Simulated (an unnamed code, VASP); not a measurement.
# P (blue phosphorene monolayer) in two plane-wave programs

Aim: how closely do two programs agree when they are given the same cell, functional and k mesh? The cell is taken from a series of runs on this material, whose earlier steps may have relaxed, scaled, displaced or heated it; both programs get it as it stands.

Method: plane waves, with VASP 6.6.1 beside it; PBE with D4, in the unnamed code.

## 1. Set-up

The cell holds 2 atoms: 2 P. Its edges and angles: a = 3.250 Å, b = 3.250 Å, c = 19.246 Å, α = 90.0°, β = 90.0°, γ = 120.0°. Vacuum lies along c.

## 2. The unnamed code: single point, PBE with D4

The unnamed code runs on its default PAW (the set named soft_2) files.

With cell and atoms fixed, the geometry can't cause a difference; cores, projectors, grids and the points listed under the comparison can.

File input.yaml:

```yaml
crystal:
  lattice:
    - [3.2501038918, 0.0, 0.0]
    - [-1.6250519459, 2.8146725352, 0.0]
    - [0.0, 0.0, 19.2457636587]
  atoms:
    - { symbol: P, position: [0.6666666667, 0.3333333333, 0.4676353799] }
    - { symbol: P, position: [0.3333333333, 0.6666666667, 0.5323646201] }
kpoints:
  mp_grid: { grid: [18, 18, 1] }
  band_path:
    path: [[0, 0, 0], [0.5, 0, 0], [0.33333333, 0.33333333, 0], [0, 0, 0]]
    npoints: 16
hamiltonian:
  xc: pbe
  dispersion: d4
scf:
  occupations: { method: fermi_dirac, width: 0.05 }
  convergence: { dr2_threshold: 1.0e-10 }
efield:
  axis: 3
  dipole_correction: true
  ramp_position: 0.97
  ramp_width: 0.06
  amplitude: 0
output:
  dos: { projected: true, e_range: [-6, 5] }
  bader: true
  write_potential: true
  write_density: true
  volumetric_format: npy
  elf: true
```

Launch:

```console
> dft run input.yaml --threads 2 --pin off --max-ram 3072MiB --backend cpu --events-out ev --progress --plain --runs-dir out
```

Numbers of over 12 decimals in the logs are rounded to 6 here.

What it wrote:

```text
Engine: dft, x86_64-unknown-linux-gnu
Pseudopotentials: kind: paw
Pseudopotential: P, paw, valence charge 5, recommended cutoff 420 eV (normal), P.paw
Functional definition: PBE
  parameter kappa = 0.804
  parameter beta = 0.066725
  exchange = pbe_x(kappa = kappa, mu = beta*pi^2/3)
  correlation = pbe_c(beta = beta)
Crystal: 2 atoms, lattice volume = 176.060 Å³
Basis set: ecut = 420 eV, 3509 PW (Γ)
Bands: 9, of which v1, the nominal top of the filled ones, is band 5 counted from 1 (4 counted from 0)
Symmetry: 6 space group operations
k-points: 37 of 324 (time reversal used)
Non-local potential: P, projectors of the file, l = 0: 2, l = 1: 2, l = 2: 2
PAW form: soft (Blöchl's): semilocal exchange-correlation on the pseudo side does not see the compensation charge
PAW one-centre angular grid: P, 110 points (default); XC on 64 Gauss nodes
Initial density: superposition of atomic densities (neutral atoms: chi_scale 0, normalization atom), corrected by the library's trained network
Initial wavefunctions: pseudopotential atomic-orbital guess
Functional: x = pbe(κ = 0.804, μ = 0.219515), c = pbe(β = 0.066725)
SCF iter   1: F=—  HF=-1511.810227 eV  |F-HF|=—  |Δ(HF+E_count)|=         —  Δρ=1.48e-3  dr2=4.18e-3  ethr=1.77e-3  p=0.000 e·Å  D=2.67e-14 V/Å  ΔV_dip=-0.00 eV  dr2_dipole=9.62e-9  V_vac-E_F(+/−)=5.17/5.17 eV  ⟨swp⟩=9.1  Hψ=3654  notcnv=0
efield: sawtooth ramp at fractional position 0.9700 (set: `efield.ramp_position`, or a place that a band, a saddle search or an elastic batch's reference lends), width 0.0600; the density the first Hamiltonian is built on has a dipole p = 0.000 e·Å; the dipole correction subtracts the counter field D = 2.67e-14 V/Å, which shifts the + side's vacuum level by -0.00 eV against the − side's; the planar-averaged density in the ramp window peaks in size at 2.6e-6 e/Å³
preconditioner: auto → none  [insulator: Δε(μ)=1.937 eV  Ē_g=10.090 eV  σ=0.050 eV  W_gap=1.00  n_scr=10 (ndim 8)  ℏωp=8.8 eV  f_vac=0.702  D(μ)=0.00/eV (n_scr^D=0)  ε∞_Penn≈1.8]
SCF iter   2: F=—  HF=-1511.809211 eV  |F-HF|=—  |Δ(HF+E_count)|=   1.02e-3  Δρ=6.33e-4  dr2=6.35e-4  ethr=4.18e-5  p=0.000 e·Å  D=7.03e-5 V/Å  ΔV_dip=-0.00 eV  dr2_dipole=2.15e-7  V_vac-E_F(+/−)=5.16/5.16 eV  ⟨swp⟩=2.6  Hψ=910  notcnv=0
SCF iter   3: F=—  HF=-1511.809203 eV  |F-HF|=—  |Δ(HF+E_count)|=   8.15e-6  Δρ=1.25e-4  dr2=7.32e-5  ethr=6.35e-6  p=-0.001 e·Å  D=-6.14e-4 V/Å  ΔV_dip=0.01 eV  dr2_dipole=1.02e-5  V_vac-E_F(+/−)=5.18/5.16 eV  ⟨swp⟩=2.5  Hψ=616  notcnv=0
SCF iter   4: F=—  HF=-1511.809267 eV  |F-HF|=—  |Δ(HF+E_count)|=   6.39e-5  Δρ=1.81e-4  dr2=4.58e-4  ethr=7.32e-7  p=0.002 e·Å  D=1.84e-3 V/Å  ΔV_dip=-0.04 eV  dr2_dipole=8.73e-5  V_vac-E_F(+/−)=5.16/5.19 eV  ⟨swp⟩=3.1  Hψ=567  notcnv=0  recentre
SCF iter   5: F=—  HF=-1511.809198 eV  |F-HF|=—  |Δ(HF+E_count)|=   6.94e-5  Δρ=4.65e-5  dr2=3.16e-6  ethr=7.32e-7  p=-0.000 e·Å  D=-7.39e-5 V/Å  ΔV_dip=0.00 eV  dr2_dipole=1.56e-7  V_vac-E_F(+/−)=5.18/5.17 eV  ⟨swp⟩=2.2  Hψ=423  notcnv=0
SCF iter   6: F=—  HF=-1511.809199 eV  |F-HF|=—  |Δ(HF+E_count)|=   1.40e-6  Δρ=1.79e-5  dr2=6.00e-7  ethr=3.16e-8  p=0.000 e·Å  D=2.18e-6 V/Å  ΔV_dip=-0.00 eV  dr2_dipole=1.05e-11  V_vac-E_F(+/−)=5.17/5.17 eV  ⟨swp⟩=2.9  Hψ=612  notcnv=0
SCF iter   7: F=—  HF=-1511.809193 eV  |F-HF|=—  |Δ(HF+E_count)|=   6.28e-6  Δρ=3.43e-6  dr2=1.46e-8  ethr=6.00e-9  p=-0.000 e·Å  D=-1.08e-6 V/Å  ΔV_dip=0.00 eV  dr2_dipole=1.70e-11  V_vac-E_F(+/−)=5.17/5.17 eV  ⟨swp⟩=2.0  Hψ=464  notcnv=0
SCF iter   8: F=—  HF=-1511.809193 eV  |F-HF|=—  |Δ(HF+E_count)|=   9.55e-9  Δρ=3.11e-7  dr2=1.78e-10  ethr=1.46e-10  p=0.000 e·Å  D=5.33e-7 V/Å  ΔV_dip=-0.00 eV  dr2_dipole=9.55e-12  V_vac-E_F(+/−)=5.17/5.17 eV  ⟨swp⟩=2.1  Hψ=536  notcnv=0
SCF iter   9: F=-1511.809193 eV  HF=-1511.809193 eV  |F-HF|=1.36e-12  |Δ(HF+E_count)|=  2.68e-11  Δρ=6.73e-8  dr2=7.16e-12  ethr=1.00e-12  p=-0.000 e·Å  D=-8.47e-8 V/Å  ΔV_dip=0.00 eV  dr2_dipole=6.98e-15  V_vac-E_F(+/−)=5.17/5.17 eV  ⟨swp⟩=4.4  Hψ=1531  notcnv=0
SCF 1 converged in 9 iterations: F = -1511.809193 eV  dr2 = 7.16e-12
  greatest PAW one-centre occupation: 0.818 electrons in one spin orbital (limit 2), on the P atom at site 1 (counted from 0), in its partial waves of l = 0
NSCF: frozen V_eff on 49 k-points
efield: sawtooth ramp at fractional position 0.9700 (kept from the solve that this one continues, or follows in the run), width 0.0600; the density the first Hamiltonian is built on has a dipole p = -0.000 e·Å; the dipole correction subtracts the counter field D = -8.47e-8 V/Å, which shifts the + side's vacuum level by +0.00 eV against the − side's; the planar-averaged density in the ramp window peaks in size at 6.4e-8 e/Å³
WARN: The output density's exchange-correlation potential varies sharply where the density is thin. Do not read a vacuum level from v_tot or v_xc, or from such a field of the output density. On a cell that repeats whose density bears no net charge and no dipole along the vacuum's axis use v_es (v_loc + v_h of the components); under efield.dipole_correction with no amplitude use v_es + v_field, which holds any externa [...]
SCF converged after 9 iterations
Free energy (F): -1511.809193 eV
Harris-Foulkes:  -1511.809193 eV  (|F-HF|=1.36e-12)
Internal energy: -1511.809193 eV  (E = F + TS)
E sigma→0 (E₀):  -1511.809193 eV
Fermi energy:    -2.487912 eV
Dipole field:    D = 0.000000 V/Å  (p = 0.000000 e·Å, saw-weighted, corrected)
Work function:   Φ+ = 5.1734 eV   Φ− = 5.1734 eV
Levels:          The Fermi level and band energies are counted from a zero that moves with the ramp; work functions are not
--- Per-component energies (eV) ---
  E_band       = -87.055957
  E_kinetic    = 139.248313
  E_local      = -2383.094606  (includes V_loc(G=0)·N_el)
  E_nonlocal   = 68.031022
  E_hartree    = 1112.057073
  E_xc         = -122.072044
  E_vxc        = -120.268152  (∫ρ·V_xc dr)
  E_paw        = -1138.689712  (= ΣΔE_a)
  E_vpaw       = -15.086659  (= ΣTr[D̂ρ^β])
  E_aug_tail   = 0.000007  (compensation charges beyond the density's cutoff)
  E_efield     = 0.000000  (sawtooth field / dipole correction)
  E_vefield    = 0.000000  (∫n·V_field dr)
  E_ewald      = 813.200712
  E_disp       = -0.489958  (pairwise vdW)
  E_smearing   = -0.000000  (= −TS)
  E_closure    = 0.000000  (closes the sum)
  Σ components = -1511.809193   (vs F -1511.809193, Δ=0.00e0)
--- Band table (eV; the first three rows and the last of 37) ---
  k-point 0: bands = ["-17.7314", "-9.9599", "-3.9643", "-3.5036", "-3.5036", "0.5279", "0.5279", "0.5440", "1.8537"]
  k-point 1: bands = ["-17.6805", "-9.9234", "-3.9508", "-3.9324", "-3.6250", "0.3855", "0.6824", "0.9701", "1.9191"]
  k-point 2: bands = ["-17.5284", "-9.8205", "-4.9325", "-3.9308", "-3.8435", "0.0122", "1.0655", "1.7938", "2.1573"]
  k-point 36: bands = ["-13.1383", "-13.1383", "-8.9044", "-5.2195", "-5.2195", "-1.3591", "2.0748", "2.0748", "4.8525"]
--- Bader charges: 2 sites ---
  site symbol  charge [e]  shift [e]
     0      P      0.0000     0.0000
     1      P      0.0000     0.0000
  estimated error of the sums over rays = 2.2e-4 e
```

Elapsed: 46 s, on 2 threads of AMD EPYC 7R43 (Zen 3), shared host.

## 3. VASP: single point, PBE with D4

The same cell, functional, mesh and smearing now go to VASP, with its own data sets.

Lines of VASP's logs that name or quote its potential files are left out.

File INCAR:

```
SYSTEM = P
PREC = Accurate
ENCUT = 400
EDIFF = 1E-06
NELM = 120
ISMEAR = -1
SIGMA = 0.05
LREAL = .FALSE.
ALGO = Normal
GGA = PE
IVDW = 13
NBANDS = 11
LORBIT = 11
LWAVE = .FALSE.
LCHARG = .FALSE.
ISIF = 2
LDIPOL = .TRUE.
IDIPOL = 3
DIPOL = 0.5 0.5 0.5
LVHAR = .TRUE.
LASPH = .TRUE.
GGA_COMPAT = .FALSE.
EFERMI = MIDGAP
NELMDL = -8
```

File POSCAR:

```
P
1.0
    3.2501038918      0.0000000000      0.0000000000
   -1.6250519459      2.8146725352      0.0000000000
    0.0000000000      0.0000000000     19.2457636587
P
2
Direct
    0.6666666667      0.3333333333      0.4676353799
    0.3333333334      0.6666666666      0.5323646201
```

File KPOINTS:

```
Automatic mesh
0
Gamma
18 18 1
0 0 0
```

PAW data sets: P (PBE family, release 64).

Launch:

```console
> mpirun -np 1 vasp_std
```

What it wrote:

```text
[banner, memory and clock lines left out]
running    1 mpi-ranks, on    1 nodes
 distrk:  each k-point on    1 cores,    1 groups
 distr:  one band on    1 cores,    1 groups

 POSCAR found type information on POSCAR P
 POSCAR found :  1 types and       2 ions
 LDA part: xc-table for (Slater+PW92), standard interpolation
 POSCAR, INCAR and KPOINTS ok, starting setup
 FFT: planning ... GRIDC
 FFT: planning ... GRID_SOFT
 FFT: planning ... GRID
 WAVECAR not read
 entering main loop
       N       E                     dE             d eps       ncg     rms          rms(c)
DAV:   1     0.532129349949E+02    0.53213E+02   -0.28237E+03   814   0.501E+02
DAV:   2    -0.624750063588E+01   -0.59460E+02   -0.53270E+02  1280   0.105E+02
DAV:   3    -0.107660105811E+02   -0.45185E+01   -0.45007E+01  1143   0.359E+01
DAV:   4    -0.108316974485E+02   -0.65687E-01   -0.65608E-01  1210   0.487E+00
DAV:   5    -0.108324817765E+02   -0.78433E-03   -0.78426E-03  1188   0.502E-01
DAV:   6    -0.108324899700E+02   -0.81934E-05   -0.81934E-05  1212   0.490E-02
DAV:   7    -0.108324901149E+02   -0.14495E-06   -0.14493E-06  1254   0.552E-03
DAV:   8    -0.108324901174E+02   -0.25326E-08   -0.25921E-08  1079   0.570E-04    0.711E+00
DAV:   9    -0.107597395755E+02    0.72751E-01   -0.51963E-02  1034   0.115E+00    0.415E+00
DAV:  10    -0.107290885827E+02    0.30651E-01   -0.91611E-02  1154   0.156E+00    0.256E-01
DAV:  11    -0.107292534854E+02   -0.16490E-03   -0.51819E-03  1006   0.486E-01    0.978E-02
DAV:  12    -0.107292498220E+02    0.36634E-05   -0.23030E-04  1163   0.976E-02    0.621E-02
DAV:  13    -0.107292533255E+02   -0.35034E-05   -0.12989E-04  1038   0.588E-02    0.127E-02
DAV:  14    -0.107292710163E+02   -0.17691E-04   -0.97335E-06  1193   0.197E-02    0.150E-02
DAV:  15    -0.107293705741E+02   -0.99558E-04   -0.45391E-05   920   0.256E-02    0.327E-02
DAV:  16    -0.107293771370E+02   -0.65629E-05   -0.24738E-06  1271   0.794E-03    0.157E-02
DAV:  17    -0.107294154763E+02   -0.38339E-04   -0.33705E-06   972   0.846E-03    0.164E-02
DAV:  18    -0.107294217311E+02   -0.62548E-05   -0.49226E-07  1117   0.302E-03    0.782E-03
DAV:  19    -0.107294291525E+02   -0.74214E-05   -0.24784E-07   974   0.215E-03    0.356E-03
DAV:  20    -0.107294319601E+02   -0.28076E-05   -0.15301E-07  1030   0.151E-03    0.490E-03
DAV:  21    -0.107294331142E+02   -0.11541E-05   -0.12402E-07   966   0.153E-03    0.123E-03
DAV:  22    -0.107294341042E+02   -0.98999E-06   -0.14661E-08   784   0.619E-04
   1 F= -.11219250E+02 E0= -.11219250E+02  d E =-.477086E-09
```

OUTCAR, selected parts (step 3):

```text
ion  position               nearest neighbor table
   1  0.667  0.333  0.468-   2 2.25   2 2.25   2 2.25
   2  0.333  0.667  0.532-   1 2.25   1 2.25   1 2.25

  LATTYP: Found a hexagonal cell.
 ALAT       =     3.2501038918
 C/A-ratio  =     5.9215841399

 Subroutine GETGRP returns: Found 12 space group operations
 (whereof 12 operations were pure point group operations)

The static configuration has the point symmetry D_3d.

 Found     37 irreducible k-points:

   k-points           NKPTS =     37   k-points in BZ     NKDIM =     37   number of bands    NBANDS=     11

   dimension x,y,z NGX =    24 NGY =   24 NGZ =  126
   dimension x,y,z NGXF=    48 NGYF=   48 NGZF=  252

   ENCUT  =  400.0 eV  29.40 Ry    5.42 a.u.   5.30  5.30 31.38*2*pi/ulx,y,z

   NELECT =      10.0000    total number of electrons

 k-points in reciprocal lattice and weights: Automatic mesh
   0.00000000  0.00000000  0.00000000       0.003
   0.05555556  0.00000000  0.00000000       0.019
   0.11111111  0.00000000  0.00000000       0.019
   0.16666667  0.00000000  0.00000000       0.019
   0.22222222  0.00000000  0.00000000       0.019
   0.27777778  0.00000000  0.00000000       0.019
   0.33333333  0.00000000  0.00000000       0.019
   0.38888889  0.00000000  0.00000000       0.019
   0.44444444  0.00000000  0.00000000       0.019
[...]
0.33333333  0.27777778  0.00000000       0.037
   0.33333333  0.33333333  0.00000000       0.006

 dipolmoment           0.000000      0.000000     -0.000000 electrons x Angstroem

 average (electrostatic) potential at core
       1 -91.7416       2 -91.7416

 E-fermi :  -2.7022

 k-point     1 :       0.0000    0.0000    0.0000
  band No.  band energies     occupation
      1     -17.9150      2.00000
      2     -10.1968      2.00000
      3      -4.1904      2.00000
      4      -3.6959      2.00000
      5      -3.6959      2.00000
      6       0.3326      0.00000
      7       0.3326      0.00000
      8       0.3889      0.00000
      9       1.6378      0.00000
     10       2.1583      0.00000
    ...

 k-point     2 :       0.0556    0.0000    0.0000
  band No.  band energies     occupation
      1     -17.8642      2.00000
      2     -10.1603      2.00000
      3      -4.1595      2.00000
      4      -4.1403      2.00000
      5      -3.8176      2.00000
      6       0.1946      0.00000
      7       0.4869      0.00000
      8       0.8066      0.00000
      9       1.7046      0.00000
     10       2.2114      0.00000
    ...

 k-point     3 :       0.1111    0.0000    0.0000
  band No.  band energies     occupation
      1     -17.7120      2.00000
      2     -10.0570      2.00000
      3      -5.1205      2.00000
      4      -4.1238      2.00000
      5      -4.0705      2.00000
      6      -0.1791      0.00000
      7       0.8690      0.00000
      8       1.6084      0.00000
      9       1.9586      0.00000
     10       2.3739      0.00000
    ...

  DFT-D4 for vdW energy calculation

  Edisp (eV):   -0.48982

  Total      -0.08269    -0.08269    -0.11831     0.00000     0.00000     0.00000
  in kB      -0.75247    -0.75247    -1.07668     0.00000     0.00000     0.00000
  external pressure =       -0.86 kB  Pullay stress =        0.00 kB

  energy-cutoff  :      400.00
  volume of cell :      176.06
      direct lattice vectors                 reciprocal lattice vectors
     3.250103892  0.000000000  0.000000000     0.307682472  0.177640558  0.000000000
    -1.625051946  2.814672535  0.000000000     0.000000000  0.355281116  0.000000000
     0.000000000  0.000000000 19.245763659     0.000000000  0.000000000  0.051959487

 POSITION                                       TOTAL-FORCE (eV/Angst)
 -----------------------------------------------------------------------------------
      1.62505      0.93822      9.00000        -0.000000      0.000000      0.100161
      0.00000      1.87645     10.24576         0.000000     -0.000000     -0.100161
 -----------------------------------------------------------------------------------
    total drift:                               -0.000000      0.000000      0.000000

  FREE ENERGIE OF THE ION-ELECTRON SYSTEM (eV)
  ---------------------------------------------------
  free  energy   TOTEN  =       -11.2192501589 eV

  energy  without entropy=      -11.2192501584  energy(sigma->0) =      -11.21925016

 vacuum level on the upper side and lower side of the slab         2.454         2.454

 total charge
# of ion       s       p       d       tot
------------------------------------------
    1        1.096   1.362   0.000   2.457
    2        1.096   1.362   0.000   2.457
--------------------------------------------------
tot          2.191   2.723   0.000   4.915

[... 3 further parts left out ...]
```

## 4. Comparison

Known differences besides the potentials themselves: the cutoff is 420 eV in the unnamed code and 400 eV in VASP. Total energies have different zeros and are not compared.

Both answers:

```tsv
quantity	unnamed code	VASP	difference
gap on the k mesh (eV)	1.984	1.987	-0.003
```

A gap on the mesh is an upper bound, since the band edges may lie between its points. Where the cell holds vacuum, a pressure given here is an average over it and none of the material.

## 5. Summary of results

```json
{"difference in gap on the k mesh (single point, PBE with D4)": "-0.0035 eV"}
```

In words: The difference in gap on the k mesh is -0.0035 eV (single point, PBE with D4), within the 0.08 eV picked in this series as the mark of a large difference. Such differences can come from data sets, numerical settings and the points named under the comparisons, not from the functional's error against experiment.

[Lines on the potential files, build, host, timing and source positions are cut from VASP's logs without a mark.]

[Logs are printed without paths, hosts, clocks, repeated set-up lines and the standing remarks that a program may print on its own settings, such as how far it seeks lower states.]

[Hosts, paths, dates, database ids (printed as entryN), source tags and the programs' standing remarks are cut or masked in the printed files.]

[VASP runs that did not converge can be left out without a line of their own.]
